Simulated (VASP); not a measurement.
VASP runs on ZrS2 (atoms displaced from the space group 164 structure) share one base input (PBE GGA, plane waves, VASP's PBE PAW potentials (set 64)) and change the settings named in each case.

KPOINTS:
```
Automatic mesh
0
Gamma
6 6 4
0 0 0
```

File POSCAR:
```
ZrS2
1.0
  1.8359650000  -3.2206030000   0.0000000000
  1.8359650000   3.2206030000   0.0000000000
  0.0000000000   0.0000000000   5.9575760000
Zr S
1 2
direct
  0.0000000000   0.0000000000   0.0000000000
  0.3333330000   0.6666670000   0.2500000000
  0.6799760000   0.3466420000   0.7500000000
```

### INCAR
```
ALGO = Normal
EDIFF = 1E-6
ENCUT = 400
GGA = PE
ISIF = 2
ISMEAR = 0
LASPH = .TRUE.
LCHARG = .FALSE.
LMAXMIX = 4
LREAL = .FALSE.
LWAVE = .FALSE.
NELM = 100
PREC = Accurate
SIGMA = 0.05
SYSTEM = ZrS2
```

POTCAR, in this order: Zr_sv S (PBE.64 set). Program: vasp_std.

```tsv
change	E (eV/atom)	largest force (eV/Å)	−TS (eV)
base run	-7.1251	0.571	0.0000
ISMEAR = 2, SIGMA = 0.3	-7.1248	0.570	0.0007
ISMEAR = 1	-7.1251	0.571	0.0000
SIGMA = 0.1	-7.1251	0.571	0.0000
ISMEAR = 2, SIGMA = 0.2	-7.1250	0.569	0.0013
SIGMA = 0.02	-7.1251	0.571	0.0000
ISMEAR = 2	-7.1251	0.571	0.0000
ISMEAR = -5, SIGMA removed	-7.1251	0.571	0.0000
ISMEAR = -4, SIGMA removed	-7.1251	0.571	0.0000
```

The compound is ZrS2 in the 1T layered structure. The cell was not relaxed at this level, atoms are displaced from their ideal sites.
